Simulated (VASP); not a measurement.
A run of VASP 6.6.1 is set up as follows.

INCAR

```
SYSTEM = Sb4C3
PREC = Accurate
ENCUT = 520
EDIFF = 1E-6
ISMEAR = 0
SIGMA = 0.1
LREAL = .FALSE.
LASPH = .TRUE.
NELM = 100
ALGO = Normal
ISIF = 2
LWAVE = .FALSE.
LCHARG = .TRUE.
GGA = PE
LELF = .TRUE.
LVHAR = .TRUE.
NBANDS = 25
```

KPOINTS

```
regular mesh
0
G
  6 6 2
  0 0 0
```

Contents of POSCAR:

```
Sb4C3
1.0
    3.4121001062      0.0000000000      0.0000000000
   -1.7060500531      2.9549653722      0.0000000000
    0.0000000000      0.0000000000     12.8507691288
Sb C
4 3
Direct
    0.3333333333      0.6666666667      0.3864531628
    0.6666666667      0.3333333333      0.6135468372
    0.6666666667      0.3333333333      0.8808965237
    0.3333333333      0.6666666667      0.1191034763
    0.0000000000      0.0000000000      0.1926405373
    0.0000000000      0.0000000000      0.8073594627
    0.0000000000      0.0000000000      0.5000000000
```

Potentials or basis: VASP PAW PBE potentials, release 64 (Sb, C).

Run with:

```console
$ cat potpaw_PBE.64/Sb/POTCAR potpaw_PBE.64/C/POTCAR > POTCAR
$ mpirun -np 1 vasp_std > vasp.out
```

Problem. What does it give for the pressure?

Solution. 0.2 GPa.

Problem. Predict the largest force.

Solution. 0.096 eV/Å.

Forces on the atoms (eV/Å):
```
Sb   0.000  0.000 -0.014
Sb   0.000  0.000  0.014
Sb   0.000  0.000  0.072
Sb   0.000  0.000 -0.072
C    0.000  0.000  0.096
C    0.000  0.000 -0.096
C    0.000  0.000  0.000
```

Caveat: this functional lacks dispersion, which binds the layers, so the pressure and a relaxed spacing across them are unreliable. The run has no spin-orbit coupling, so splittings on Sb are missing.

The PBE single point behind this (7 atoms in its input) took 41 s of wall time on one MPI rank of Intel Xeon Platinum 8488C (Sapphire Rapids). The host was shared with other jobs.
